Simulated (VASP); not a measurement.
VASP runs on Ta (bcc) share one base input (PBE GGA, plane waves, VASP's PBE PAW potentials (set 64)) and change the settings named in each case.

KPOINTS:
```
Automatic mesh
0
Gamma
14 14 14
0 0 0
```

INCAR:
```
PREC = Accurate
LCHARG = F
SIGMA = 0.1   # width (eV)
ISIF = 2
NELM = 100   # most electronic steps
ENCUT = 400   # plane-wave cut-off (eV)
ALGO = Normal
ISMEAR = 1   # Methfessel-Paxton
SYSTEM = Ta
LASPH = T   # aspherical one-centre terms
GGA = PE   # PBE
LWAVE = F
LREAL = F   # projection in real space or not
EDIFF = 1E-6   # SCF stop (eV)
LMAXMIX = 6
```

### POSCAR
```
Ta
1.0
 -1.6430110000   1.6843770000   1.6550640000
  1.6430110000  -1.6843770000   1.6550640000
  1.6430110000   1.6843770000  -1.6550640000
Ta
1
Direct
  0.0000000000   0.0000000000   0.0000000000
```

POTCAR, in this order: Ta_pv (PBE.64 set). Program: vasp_std.

| change | P (GPa) | electronic steps |
|---|---|---|
| base run | -0.37 | 11 |
| ALGO = Fast | -0.22 | 13 |
| ALGO = VeryFast | -0.35 | 19 |
| ALGO = All | -0.37 | 15 |
| ALGO = Damped | -0.41 | 20 |
| ALGO = Conjugate | -0.37 | 15 |

All six runs reach the same energy to about 1E-6 eV. The spread in P is what the SCF stop leaves unconverged in the stress, not a physical effect of ALGO; a tighter EDIFF should shrink it.

The compound is Ta in the bcc structure. The cell was not relaxed at this level, and it is strained from cubic to orthorhombic.
